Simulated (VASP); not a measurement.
Consider the following.

```yaml
crystal:
  lattice:
    - [3.89326, 0.00000, 0.00000]
    - [0.00000, 3.89326, 0.00000]
    - [0.00000, 0.00000, 3.89326]
  atoms:
    - { symbol: Tl, position: [0.00000, 0.00000, 0.00000] }
    - { symbol: Cl, position: [0.50000, 0.50000, 0.50000] }
```

The numbers are results of PBE GGA, VASP's PBE PAW potentials (set 64) (plane waves; VASP), not measurements. Numerical set-up: 480 eV cut-off, 6×6×6 Γ-centred mesh, Gaussian smearing of 0.050 eV, potentials Tl_d Cl.

Unless said otherwise, spin-orbit coupling is left out, though it shifts the bands of the heavy elements here.

Each row applies one change to this cell, which was relaxed at other settings and keeps the small stress of the first row; at a fixed cut-off the stress holds a Pulay part, so it need not integrate to ΔE exactly. Stress is in GPa, positive when the cell is compressed; gaps are those on the k-mesh, and 0.00 means metallic.

```tsv
change	ΔE (meV/atom)	σxx	σyy	σzz	largest shear component, with its sign (GPa)	gap (eV)
none	0.0	0.05	0.05	0.05	0.00	2.19
isotropic strain of -1.5 %	[?]	[?]	[?]	[?]	[?]	[?]
uniaxial strain of -1.5 % along y	1.2	0.27	0.68	0.27	0.00	2.09
isotropic strain of -4.0 %	[?]	[?]	[?]	[?]	[?]	[?]
uniaxial strain of +1.0 % along z	0.2	-0.08	-0.08	-0.35	0.00	2.18
uniaxial strain of -3.0 % along y	4.1	0.51	1.35	0.51	0.00	1.98
shear strain γ_yz = +3.0 %	0.5	0.08	0.08	0.08	-0.17	2.18
```

Question: Some entries are withheld; supply them.

Answer: 
- isotropic strain of -1.5 %, ΔE (meV/atom): 5.4
- isotropic strain of -1.5 %, σxx: 1.20
- isotropic strain of -1.5 %, σyy: 1.20
- isotropic strain of -1.5 %, σzz: 1.20
- isotropic strain of -1.5 %, largest shear component, with its sign (GPa): 0.00
- isotropic strain of -1.5 %, gap (eV): 2.08
- isotropic strain of -4.0 %, ΔE (meV/atom): 38.0
- isotropic strain of -4.0 %, σxx: 3.83
- isotropic strain of -4.0 %, σyy: 3.83
- isotropic strain of -4.0 %, σzz: 3.83
- isotropic strain of -4.0 %, largest shear component, with its sign (GPa): 0.00
- isotropic strain of -4.0 %, gap (eV): 1.87

Failed runs are left out, and for metals the shear rows, which the mesh's noise covers.

The compound is TlCl in the CsCl type structure.
